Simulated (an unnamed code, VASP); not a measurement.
# AsP in VASP and in the unnamed code

```
CELL_PARAMETERS angstrom
3.42372 0.00000 0.00000
-1.71186 2.96503 0.00000
0.00000 0.00000 28.00000
ATOMIC_POSITIONS crystal
P 0.33333 0.66667 0.52364
As 0.66667 0.33333 0.47636
```

The cell was built by a generator and needn't be a form met in nature.

Alike in both runs: functional PBE; dispersion D3(BJ); k mesh 9 × 9 × 1; occupations gaussian, width 0.02 eV; no spin polarisation.

The unnamed code relaxed the structure, and its values are those at the end. VASP's run is a single point on that final structure, the one shown.

```csv
,VASP,unnamed code
version,VASP 6.6.1,unnamed code
potentials or method,"VASP PAW PBE potentials, release 64 (P, As)","scalar-relativistic, plane waves, PAW"
plane-wave cutoff (eV),520,420
valence electrons in the cell,10,20
```

|  | VASP | unnamed code | unnamed code less VASP |
| --- | --- | --- | --- |
| gap on the k mesh at the Fermi level (eV) | 1.77 | 1.77 | -0.004 |
| least direct gap on the mesh (eV) | 2.35 | 2.35 | -0.003 |
| rms of the force components (eV/Å) | 0.017 | 0.000 | -0.0172 |

The two sets of potentials don't hold the same shells in valence.

A hybrid or GW would open this gap; PBE tends to underestimate it.
